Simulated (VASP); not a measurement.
# Mg2Au (fluorite type) (Fm-3m) in VASP: a series of runs

Runs on Mg2Au (fluorite type). Level: r2SCAN. Tasks: single point, relaxation of cell and atoms.

Program: VASP 6.6.1. These are calculated values, not measurements. Logs are shortened: lines on timing, memory, paths and dates and some standing lists are left out, and cuts for length are marked.

## Step 1: The cell of the first run

Symmetry: Fm-3m, No. 225, cubic system. Conventional cell: a = 6.391 Å, b = 6.391 Å, c = 6.391 Å, α = 90.00°, β = 90.00°, γ = 90.00°. Au (site symmetry m-3m) has 8 Mg at 2.77 Å within 3.6 Å. Mg (site symmetry -43m) has 4 Au at 2.77 Å and 6 Mg at 3.20 Å within 3.6 Å.

## Step 2: Single point, r2SCAN

The input, POSCAR:

```
Mg2Au
1.0
    0.0000000000      3.1957475760      3.1957475760
    3.1957475760      0.0000000000      3.1957475760
    3.1957475760      3.1957475760      0.0000000000
Au Mg
1 2
Direct
    0.0000000000      0.0000000000      0.0000000000
    0.2500000000      0.2500000000      0.2500000000
    0.7500000000      0.7500000000      0.7500000000
```

The input, INCAR.step1:

```
ALGO = Normal
EDIFF = 1E-5
ENCUT = 660
GGA = PE
GGA_COMPAT = F
ISMEAR = -1
LASPH = T
LCHARG = F
LREAL = F
LWAVE = T
NBANDS = 14
NELM = 120
PREC = Accurate
SIGMA = 0.05
```

The input, INCAR.step2:

```
ALGO = Normal
EDIFF = 1E-6
ENCUT = 660
GGA_COMPAT = F
ISIF = 2
ISMEAR = -1
ISTART = 1
LASPH = T
LCHARG = F
LMIXTAU = T
LREAL = F
LWAVE = F
METAGGA = R2SCAN
NBANDS = 14
NELM = 120
PREC = Accurate
SIGMA = 0.05
```

The input, KPOINTS:

```
k-points
0
Gamma
  10 10 10
```

Potentials or basis: VASP PAW PBE potentials, release 64 (Au, Mg).

Command:

```sh
> cat potpaw_PBE.64/Au/POTCAR potpaw_PBE.64/Mg/POTCAR > POTCAR
> cp INCAR.step1 INCAR
> mpirun -np 1 vasp_std > vasp.out
> cp INCAR.step2 INCAR
> mpirun -np 1 vasp_std > vasp.out
```

OUTCAR:

```text
EDIFF = 1E-6
   ENCUT = 660
   ISIF = 2
   ISMEAR = -1
   ISTART = 1
   LASPH = T
   LREAL = F
   METAGGA = R2SCAN
   NELM = 120
   PREC = Accurate

 ion  position               nearest neighbor table
   1  0.000  0.000  0.000-   3 2.77   2 2.77   3 2.77   2 2.77   3 2.77   3 2.77   2 2.77   2 2.77

   2  0.250  0.250  0.250-   1 2.77   1 2.77   1 2.77   1 2.77   3 3.20   3 3.20   3 3.20   3 3.20
                             3 3.20   3 3.20
   3  0.750  0.750  0.750-   1 2.77   1 2.77   1 2.77   1 2.77   2 3.20   2 3.20   2 3.20   2 3.20
                             2 3.20   2 3.20

  LATTYP: Found a face centered cubic cell.
 ALAT       =     6.3914951520

  Lattice vectors:

 A1 = (   0.0000000000,   3.1957475760,   3.1957475760)
 A2 = (   3.1957475760,   0.0000000000,   3.1957475760)
 A3 = (   3.1957475760,   3.1957475760,   0.0000000000)

Analysis of symmetry for initial positions (statically):
=====================================================================
 Subroutine PRICEL returns:
 Original cell was already a primitive cell.

 Routine SETGRP: Setting up the symmetry group for a
 face centered cubic supercell.

 Subroutine GETGRP returns: Found 48 space group operations
 (whereof 48 operations were pure point group operations)
 out of a pool of 48 trial point group operations.

The static configuration has the point symmetry O_h .

Analysis of symmetry for dynamics (positions and initial velocities):
=====================================================================
 Subroutine PRICEL returns:
 Original cell was already a primitive cell.

 Routine SETGRP: Setting up the symmetry group for a
 face centered cubic supercell.

 Subroutine GETGRP returns: Found 48 space group operations
 (whereof 48 operations were pure point group operations)
 out of a pool of 48 trial point group operations.

The dynamic configuration has the point symmetry O_h .

 Subroutine INISYM returns: Found 48 space group operations
 (whereof 48 operations are pure point group operations),
 and found     1 'primitive' translations

----------------------------------------------------------------------------------------

                                     Primitive cell

  volume of cell :      65.2751

[... 92 lines left out ...]
   EDIFFG = 0.1E-04   stopping-criterion for IOM
   NSW    =      0    number of steps for IOM
[... 5 lines left out ...]
   TEBEG  =    0.0;   TEEND  =   0.0 temperature during run
   PSTRESS=    0.0 pullay stress
   NELECT =      15.0000    total number of electrons
   NUPDOWN=      -1.0000    fix difference up-down
   EMIN   =  10.00;   EMAX   =-10.00  energy-range for DOS
   EFERMI =   0.00;   METHOD = LEGACY
   ISMEAR =    -1;   SIGMA  =   0.05  broadening in eV -4-tet -1-fermi 0-gaus
   EFERMI_NEDOS =   21; number of points for ismear=-14 and -15
   IALGO  =     38    algorithm
   IMIX   =      4    mixing-type and parameters
     AMIX     =   0.40;   BMIX     =  1.00
     AMIX_MAG =   1.60;   BMIX_MAG =  1.00
  volume/ion in A,a.u.               =      21.76       146.83
  Fermi-wavevector in a.u.,A,eV,Ry     =   1.002743  1.894909 13.680558  1.005493
  Thomas-Fermi vector in A             =   2.135249
   LORBIT       =      0    0 simple, 1 ext, 2 COOP (PROOUT), +10 PAW based schemes
   METAGGA = R2SCAN    functional components
   LHFCALC =     F    Hartree Fock is set to
   AEXX    =    0.0000 exact exchange contribution
   IVDW    =     0    specifies the selected vdW correction
   LEPSILON=     F    determine dielectric tensor
   LRPA    =     F    only Hartree local field effects (RPA)
 non-spin polarized calculation
  energy-cutoff  :      660.00
  volume of cell :       65.28
 maximum number of plane-waves:      2565
 NGX is ok and might be reduce to    40
   NGX = 19   NGY = 19   NGZ = 19

 number of electron      15.0000002 magnetization

 Free energy of the ion-electron system (eV)
  ---------------------------------------------------
  ext. energy  EPLUGINS =         0.00000000
  ---------------------------------------------------
  free energy    TOTEN  =       -60.25987330 eV

  energy without entropy =      -60.25000095  energy(sigma->0) =      -60.25493712

 E-fermi :   3.9749     XC(G=0):  -9.9628

 val. band max:        3.9247313642   @ k =  -0.4000   0.4000   0.1000
 cond. band min:       4.0017696645   @ k =   0.5000   0.4000   0.1000
 fundamental gap:      0.0770383003
 Fermi energy:         3.9748709143

 k-point     1 :       0.0000    0.0000    0.0000
  band No.  band energies     occupation
      1      -4.1113      2.00000
      2      -1.5040      2.00000
      3      -1.5040      2.00000
      4      -1.5040      2.00000
      5      -1.0040      2.00000
      6      -1.0040      2.00000
      7       7.6209      0.00000
      8       7.6209      0.00000
      9       7.6209      0.00000
     10       9.8165      0.00000
     11       9.8165      0.00000
     12       9.8165      0.00000
     13      10.4007      0.00000
     14      11.0593      0.00000
[... 377 lines left out ...]
      1      -2.2878      2.00000
      2      -1.7147      2.00000
      3      -1.2550      2.00000
      4      -1.1787      2.00000
      5      -1.0055      2.00000
      6      -0.8561      2.00000
      7       2.4804      2.00000
      8       4.1449      0.06456
      9       4.4860      0.00007
     10       7.4671      0.00000
     11       8.3711      0.00000
     12      12.5340      0.00000
     13      13.4244      0.00000
     14      14.5400      0.00000

 [... further k-points ...]

------------------------ aborting loop because EDIFF is reached ----------------------------------------

  FORCE on cell =-STRESS in cart. coord.  units (eV):
  Direction    XX          YY          ZZ          XY          YZ          ZX
  --------------------------------------------------------------------------------------
  -------------------------------------------------------------------------------------
  Total       -0.1246107     -0.1246107     -0.1246107      0.0000000      0.0000000      0.0000000
  in kB       -3.0585706     -3.0585706     -3.0585706      0.0000000      0.0000000      0.0000000
  external PRESSURE =      -3.0585706 kB  Pullay stress =       0.0000000 kB

 VOLUME and BASIS-vectors are now :
 -----------------------------------------------------------------------------
  energy-cutoff  :      660.00
  volume of cell :       65.28
      direct lattice vectors                 reciprocal lattice vectors
     0.000000000  3.195747576  3.195747576    -0.156457914  0.156457914  0.156457914
     3.195747576  0.000000000  3.195747576     0.156457914 -0.156457914  0.156457914
     3.195747576  3.195747576  0.000000000     0.156457914  0.156457914 -0.156457914

 POSITION                                       TOTAL-FORCE (eV/Angst)
 -----------------------------------------------------------------------------------
      0.00000      0.00000      0.00000         0.000000      0.000000     -0.000000
      1.59787      1.59787      1.59787         0.000000     -0.000000      0.000000
      4.79362      4.79362      4.79362        -0.000000     -0.000000     -0.000000
 -----------------------------------------------------------------------------------
    total drift:                               -0.000000      0.000000     -0.000000

  FREE ENERGIE OF THE ION-ELECTRON SYSTEM (eV)
  ---------------------------------------------------
  free  energy   TOTEN  =       -60.2598732970 eV

  energy  without entropy=      -60.2500009501  energy(sigma->0) =      -60.25493712
```

OUTCAR.step1:

```text
EDIFF = 1E-5
   ENCUT = 660
   GGA = PE
   ISMEAR = -1
   LASPH = T
[... 635 lines left out ...]
      0.00000      0.00000      0.00000        -0.000000      0.000000      0.000000
      1.59787      1.59787      1.59787         0.000000      0.000000      0.000000
      4.79362      4.79362      4.79362        -0.000000     -0.000000     -0.000000
 -----------------------------------------------------------------------------------
    total drift:                               -0.000000      0.000000     -0.000000

  FREE ENERGIE OF THE ION-ELECTRON SYSTEM (eV)
  ---------------------------------------------------
  free  energy   TOTEN  =        -7.5704572612 eV

  energy  without entropy=       -7.5604990575  energy(sigma->0) =       -7.56547816
```

Run time: 5.8 min. Hardware: 1 thread of AMD EPYC 7R13, shared host; peak memory 0.27 GiB.

What came out:

* Free energy: -60.2599 eV
* Pressure: -0.3 GPa
* Band gap on the k mesh: zero (an odd number of electrons rules out a gap without spin polarisation)

Levels at points of the mesh, in eV from the Fermi level:
| k point | band 4 | band 5 | band 6 | band 7 | band 8 | band 9 | band 10 | band 11 |
| --- | --- | --- | --- | --- | --- | --- | --- | --- |
| (0.00, 0.00, 0.00) | -5.48 | -4.98 | -4.98 | 3.65 | 3.65 | 3.65 | 5.84 | 5.84 |
| (0.50, 0.00, 0.00) | -4.90 | -4.90 | -4.67 | -3.78 | 2.09 | 2.09 | 5.43 | 5.43 |
| (0.50, 0.50, 0.00) | -5.03 | -4.78 | -4.28 | -3.31 | -0.07 | -0.07 | 2.86 | 3.77 |

Caveat: the PAW data sets were made with another functional, which shifts forces and pressure a little; spin-orbit coupling is left out, which moves the levels of the heavy elements.

## Step 3: Single point, r2SCAN

This run uses another cell than the first one, of 21.81 Å³/atom.

The input, POSCAR:

```
Mg2Au
1.0
    0.0000000000      3.1981568381      3.1981568381
    3.1981568381      0.0000000000      3.1981568381
    3.1981568381      3.1981568381      0.0000000000
Au Mg
1 2
Direct
    0.0000000000      0.0000000000      0.0000000000
    0.2500000000      0.2500000000      0.2500000000
    0.7500000000      0.7500000000      0.7500000000
```

The input, INCAR.step1:

```
PREC     = Accurate       # precision mode
ENCUT    = 660            # plane-wave cutoff, eV
ISMEAR   = -4             # smearing method
SIGMA    = 0.1            # smearing width, eV
LREAL    = F              # projectors in reciprocal space
LASPH    = T              # aspherical terms in the spheres
NELM     = 120            # most SCF steps
NBANDS   = 14             # bands
GGA      = PE             # functional
ALGO     = Normal         # electronic algorithm
EDIFF    = 1E-5           # SCF threshold, eV
LWAVE    = T              # write WAVECAR
LCHARG   = F              # write CHGCAR
GGA_COMPAT= F
```

The input, INCAR.step2:

```
PREC     = Accurate       # precision mode
ENCUT    = 660            # plane-wave cutoff, eV
EDIFF    = 1E-6           # SCF threshold, eV
ISMEAR   = -4             # smearing method
SIGMA    = 0.1            # smearing width, eV
LREAL    = F              # projectors in reciprocal space
LASPH    = T              # aspherical terms in the spheres
NELM     = 120            # most SCF steps
ALGO     = Normal         # electronic algorithm
ISIF     = 2              # what is computed and relaxed
LWAVE    = F              # write WAVECAR
LCHARG   = F              # write CHGCAR
METAGGA  = R2SCAN         # meta-GGA
LMIXTAU  = T            
NBANDS   = 14             # bands
ISTART   = 1            
GGA_COMPAT= F
```

The input, KPOINTS:

```
Automatic mesh
0
Gamma
  10 10 10
```

Potentials or basis: VASP PAW PBE potentials, release 64 (Au, Mg).

Command:

```sh
> cat potpaw_PBE.64/Au/POTCAR potpaw_PBE.64/Mg/POTCAR > POTCAR
> cp INCAR.step1 INCAR
> mpirun -np 1 vasp_std > vasp.out
> cp INCAR.step2 INCAR
> mpirun -np 1 vasp_std > vasp.out
```

Wall time 6.5 min (1 thread of AMD EPYC 7R13, shared host); peak memory 0.27 GiB.

Results (log left out):

- Free energy: -60.1677 eV
- Pressure: -0.3 GPa
- Band gap on the k mesh: zero (an odd number of electrons rules out a gap without spin polarisation)

Levels at points of the mesh, in eV from the Fermi level:
| k point | band 3 | band 4 | band 5 | band 6 | band 7 | band 8 | band 9 | band 10 | band 11 | band 12 |
| --- | --- | --- | --- | --- | --- | --- | --- | --- | --- | --- |
| (0.00, 0.00, 0.00) | -5.49 | -5.49 | -5.00 | -5.00 | 3.62 | 3.62 | 3.62 | 5.80 | 5.80 | 5.80 |
| (0.50, 0.00, 0.00) | -5.37 | -4.91 | -4.91 | -4.69 | -3.80 | 2.06 | 2.06 | 5.39 | 5.39 | 5.40 |
| (0.50, 0.50, 0.00) | -5.04 | -5.04 | -4.80 | -4.30 | -3.33 | -0.10 | -0.10 | 2.83 | 3.73 | 9.23 |

Caveat: the PAW data sets were made with another functional, which shifts forces and pressure a little; spin-orbit coupling is left out, which moves the levels of the heavy elements; tetrahedron occupations give inexact forces and stress in metals.

## Step 4: Relaxation of cell and atoms, r2SCAN

This run uses another cell than the first one, of 19.79 Å³/atom.

The input, POSCAR:

```
Mg2Au
1.0
    0.0000000000      3.0960972392      3.0960972392
    3.0960972392      0.0000000000      3.0960972392
    3.0960972392      3.0960972392      0.0000000000
Au Mg
1 2
Direct
    0.0000000000      0.0000000000      0.0000000000
    0.2500000000      0.2500000000      0.2500000000
    0.7500000000      0.7500000000      0.7500000000
```

The input, INCAR.step1:

```
SYSTEM = Mg2Au
ALGO = Normal ; EDIFF = 1E-5
EDIFFG = -0.005 ; ENCUT = 660
GGA = PE ; GGA_COMPAT = .False.
IBRION = 2 ; ISIF = 3
ISMEAR = -1 ; LASPH = .True.
LCHARG = .False. ; LREAL = .False.
LWAVE = .True. ; NELM = 120
NELMIN = 4 ; NSW = 100
PREC = Accurate ; SIGMA = 0.05
```

The input, INCAR.step2:

```
SYSTEM = Mg2Au
ALGO = Normal ; EDIFF = 1E-7
EDIFFG = -0.005 ; ENCUT = 660
GGA_COMPAT = .False. ; IBRION = 2
ISIF = 3 ; ISMEAR = -1
ISTART = 1 ; LASPH = .True.
LCHARG = .False. ; LMIXTAU = .True.
LREAL = .False. ; LWAVE = .False.
METAGGA = R2SCAN ; NELM = 120
NELMIN = 4 ; NSW = 70
PREC = Accurate ; SIGMA = 0.05
```

The input, KPOINTS:

```
k-points
0
Gamma
  10 10 10
  0 0 0
```

Command:

```sh
> cat potpaw_PBE.64/Au/POTCAR potpaw_PBE.64/Mg/POTCAR > POTCAR
> cp INCAR.step1 INCAR
> mpirun -np 1 vasp_std > vasp.out
> cp INCAR.step2 INCAR
> mpirun -np 1 vasp_std > vasp.out
```

It took 20 min on 1 thread of AMD EPYC 7R13, shared host; peak memory 0.27 GiB.

It converged, with:

```
Free energy                           : -60.2601 eV
Relaxed volume                        : 21.64 Å³/atom
Relaxed cell                          : a = 4.511 Å, b = 4.511 Å, c = 4.511 Å, α = 60.00°, β = 60.00°, γ = 60.00°
Space group after relaxing (to 0.1 Å) : Fm-3m (No. 225)
Energy gained by relaxing             : 36.0 meV/atom
Ionic steps                           : 3
Pressure after relaxing               : 0.0 GPa
Band gap on the k mesh                : zero (an odd number of electrons rules out a gap without spin polarisation)
```

The path:
```tsv
step	energy change (eV)	largest force (eV/Å)	pressure (GPa)	volume (Å³)
1	0.0000	0.0000	6.72	59.36
2	-0.0984	0.0000	-1.60	66.78
3	-0.1079	0.0000	0.03	64.91
```

Final structure:
```cif
data_structure
_symmetry_space_group_name_H-M 'P 1'
_symmetry_Int_Tables_number 1
_cell_length_a 4.5111
_cell_length_b 4.5111
_cell_length_c 4.5111
_cell_angle_alpha 60.000
_cell_angle_beta 60.000
_cell_angle_gamma 60.000
_cell_volume 64.91
loop_
_atom_site_label
_atom_site_type_symbol
_atom_site_fract_x
_atom_site_fract_y
_atom_site_fract_z
_atom_site_occupancy
Au1 Au 0.00000 0.00000 0.00000 1
Mg1 Mg 0.25000 0.25000 0.25000 1
Mg2 Mg 0.75000 0.75000 0.75000 1
```

Levels at points of the mesh, in eV from the Fermi level:
```csv
k point,band 4,band 5,band 6,band 7,band 8,band 9,band 10,band 11
"(0.00, 0.00, 0.00)",-5.50,-5.00,-5.00,3.65,3.65,3.65,5.87,5.87
"(0.50, 0.00, 0.00)",-4.91,-4.91,-4.68,-3.80,2.09,2.09,5.45,5.45
"(0.50, 0.50, 0.00)",-5.04,-4.80,-4.29,-3.32,-0.08,-0.08,2.87,3.81
```

Caveat: the PAW data sets were made with another functional, which shifts forces and pressure a little; spin-orbit coupling is left out, which moves the levels of the heavy elements.

## Step 5: Relaxation of cell and atoms, r2SCAN

This run uses another cell than the first one, of 19.79 Å³/atom.

POSCAR is that of step 4.

The input, INCAR.step1:

```
PREC = Accurate ; ENCUT = 660
ISMEAR = -4 ; SIGMA = 0.1
LREAL = F ; LASPH = T
NELM = 120 ; GGA = PE
ALGO = Normal ; EDIFF = 1E-5
LWAVE = T ; LCHARG = F
GGA_COMPAT = F ; IBRION = 2
ISIF = 3 ; EDIFFG = -0.005
NELMIN = 4 ; NSW = 100
```

The input, INCAR.step2:

```
PREC = Accurate ; ENCUT = 660
EDIFF = 1E-7 ; ISMEAR = -4
SIGMA = 0.1 ; LREAL = F
LASPH = T ; NELM = 120
ALGO = Normal ; ISIF = 3
LWAVE = F ; LCHARG = F
METAGGA = R2SCAN ; LMIXTAU = T
IBRION = 2 ; NSW = 70
EDIFFG = -0.005 ; ISTART = 1
GGA_COMPAT = F ; NELMIN = 4
```

The input, KPOINTS:

```
Automatic mesh
0
Gamma
  10 10 10
```

Command:

```sh
> cat potpaw_PBE.64/Au/POTCAR potpaw_PBE.64/Mg/POTCAR > POTCAR
> cp INCAR.step1 INCAR
> mpirun -np 1 vasp_std > vasp.out
> cp INCAR.step2 INCAR
> mpirun -np 1 vasp_std > vasp.out
```

Wall time 25 min (1 thread of AMD EPYC 7R13, shared host); peak memory 0.27 GiB.

It converged, with:

| Property | Result |
| --- | --- |
| Free energy | -60.1679 eV |
| Relaxed volume | 21.68 Å³/atom |
| Relaxed cell | a = 4.514 Å, b = 4.514 Å, c = 4.514 Å, α = 60.00°, β = 60.00°, γ = 60.00° |
| Space group after relaxing (to 0.1 Å) | Fm-3m (No. 225) |
| Energy gained by relaxing | 37.5 meV/atom |
| Ionic steps | 3 |
| Pressure after relaxing | 0.0 GPa |
| Band gap on the k mesh | zero (an odd number of electrons rules out a gap without spin polarisation) |

Step by step:
```csv
step,energy change (eV),largest force (eV/Å),pressure (GPa),volume (Å³)
1,0.0000,0.0000,6.85,59.36
2,-0.1031,0.0000,-1.59,66.92
3,-0.1124,0.0000,0.03,65.05
```

Final structure:
```
CELL_PARAMETERS angstrom
0.00000 3.19214 3.19214
3.19214 0.00000 3.19214
3.19214 3.19214 0.00000
ATOMIC_POSITIONS crystal
Au 0.00000 0.00000 0.00000
Mg 0.25000 0.25000 0.25000
Mg 0.75000 0.75000 0.75000
```

Levels at points of the mesh, in eV from the Fermi level:
```
           k point  band 5  band 6  band 7  band 8  band 9  band 10
(0.00, 0.00, 0.00)   -5.01   -5.01    3.62    3.62    3.62     5.84
(0.50, 0.00, 0.00)   -4.93   -4.70   -3.81    2.07    2.07     5.42
(0.50, 0.50, 0.00)   -4.82   -4.31   -3.34   -0.10   -0.10     2.84
```

Caveat: the PAW data sets were made with another functional, which shifts forces and pressure a little; spin-orbit coupling is left out, which moves the levels of the heavy elements; tetrahedron occupations give inexact forces and stress in metals.

## Step 6: Summary

```csv
task,cell,smearing,gap on the mesh (eV),pressure (GPa),relaxed volume (Å³/atom)
single point,"a = 4.519 Å, angles 60.0°, 3 atoms",fermi-dirac 0.05 eV,none,-0.3,-
single point,"a = 4.523 Å, angles 60.0°, 3 atoms",tetrahedron,none,-0.3,-
relaxation of cell and atoms,"relaxed from a = 4.379 Å, angles 60.0°, 3 atoms",fermi-dirac 0.05 eV,none,0.0,21.64
relaxation of cell and atoms,"relaxed from a = 4.379 Å, angles 60.0°, 3 atoms",tetrahedron,none,0.0,21.68
```

Alike in all rows: level r2SCAN; potentials or basis VASP PAW PBE potentials, release 64 (Au, Mg); no spin polarisation; k mesh 10 × 10 × 10; cutoff (eV) 660.

Caveats: the PAW data sets were made with another functional, which shifts forces and pressure a little; spin-orbit coupling is left out, which moves the levels of the heavy elements; tetrahedron occupations give inexact forces and stress in metals (at least some runs).

Total energies depend on the potentials used, so only differences within one code and one set of settings carry meaning.

The gap in the log of VASP goes by the Fermi energy; the results here count the filled bands.